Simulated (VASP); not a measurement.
These are PBE GGA, VASP's PBE PAW potentials (set 64) (plane waves; VASP) values and carry that method's errors.

VASP ran on this input.

**INCAR**
```
PREC  =  Accurate
ALGO  =  Normal
ISIF  =  2   # forces and stress, cell fixed
EDIFF  =  1E-6   # SCF stop (eV)
LCHARG  =  .FALSE.
NELM  =  100
LWAVE  =  .FALSE.
LMAXMIX  =  4   # l cut-off of mixed one-centre charges
ISMEAR  =  -1   # Fermi-Dirac
LASPH  =  .TRUE.
SYSTEM  =  CdI2
SIGMA  =  0.05   # width (eV)
ENCUT  =  300
LREAL  =  .FALSE.
GGA  =  PE   # PBE
```

File KPOINTS:
```
Automatic mesh
0
Gamma
6 6 3
0 0 0
```

**POSCAR**
```
CdI2
1
    2.1200000000    -3.6719480000     0.0000000000
    2.1200000000     3.6719480000     0.0000000000
    0.0000000000     0.0000000000     6.8600000000
Cd I
1 2
Direct
  0.0032680000   0.0044770000  -0.0067040000
  0.3253780000   0.6563920000   0.2533920000
  0.6713540000   0.3391310000   0.7533120000
```

POTCAR, in this order: Cd I (PBE.64 set). Program: vasp_std.

Output

OSZICAR:
```
       N       E                     dE             d eps       ncg     rms          rms(c)
DAV:   1     0.122943459062E+03    0.12294E+03   -0.87681E+03  1912   0.837E+02
DAV:   2     0.258623312930E+00   -0.12268E+03   -0.12039E+03  2406   0.225E+02
DAV:   3    -0.571202449047E+01   -0.59706E+01   -0.59633E+01  2170   0.527E+01
DAV:   4    -0.580709985531E+01   -0.95075E-01   -0.95070E-01  3078   0.609E+00
DAV:   5    -0.580736862919E+01   -0.26877E-03   -0.26877E-03  2374   0.288E-01    0.697E+00
DAV:   6    -0.549520931035E+01    0.31216E+00   -0.68086E-01  1976   0.843E+00    0.568E+00
DAV:   7    -0.546728960513E+01    0.27920E-01   -0.26468E-01  2326   0.330E+00    0.203E+00
DAV:   8    -0.546572629787E+01    0.15633E-02   -0.36444E-02  2060   0.213E+00    0.460E-01
DAV:   9    -0.546557168771E+01    0.15461E-03   -0.30010E-03  2398   0.593E-01    0.160E-01
DAV:  10    -0.546560324185E+01   -0.31554E-04   -0.28120E-04  2293   0.156E-01    0.366E-02
DAV:  11    -0.546561084303E+01   -0.76012E-05   -0.17898E-05  2530   0.361E-02    0.184E-02
DAV:  12    -0.546561408796E+01   -0.32449E-05   -0.56414E-06  2302   0.167E-02    0.605E-03
DAV:  13    -0.546561414834E+01   -0.60384E-07   -0.10664E-06  1613   0.697E-03
   1 F= -.54656141E+01 E0= -.54656141E+01  d E =-.784451E-10
```

OUTCAR:
```
------------------------ aborting loop because EDIFF is reached ----------------------------------------
  FORCE on cell =-STRESS in cart. coord.  units (eV):
  Direction    XX          YY          ZZ          XY          YZ          ZX
  --------------------------------------------------------------------------------------
  Total        1.3628079      1.3669582      1.2767522     -0.0077701      0.0212693      0.0960075
  in kB       20.4436632     20.5059231     19.1527310     -0.1165603      0.3190632      1.4402216
  external PRESSURE =      20.0341058 kB  Pullay stress =       0.0000000 kB
  volume of cell :      106.80
      direct lattice vectors                 reciprocal lattice vectors
     2.120000000 -3.671948000  0.000000000     0.235849057 -0.136167506  0.000000000
     2.120000000  3.671948000  0.000000000     0.235849057  0.136167506  0.000000000
     0.000000000  0.000000000  6.860000000     0.000000000  0.000000000  0.145772595
  FREE ENERGIE OF THE ION-ELECTRON SYSTEM (eV)
  ---------------------------------------------------
  free  energy   TOTEN  =        -5.4656141483 eV

  energy  without entropy=       -5.4656141483  energy(sigma->0) =       -5.46561415
```
(Selected blocks of OUTCAR.)

At this cut-off the stress carries a Pulay error, which pulls relaxed volumes low.

The structure is a typed CdI2 crystal (P-3m1). The cell was not relaxed at this level, atoms are displaced from their ideal sites.
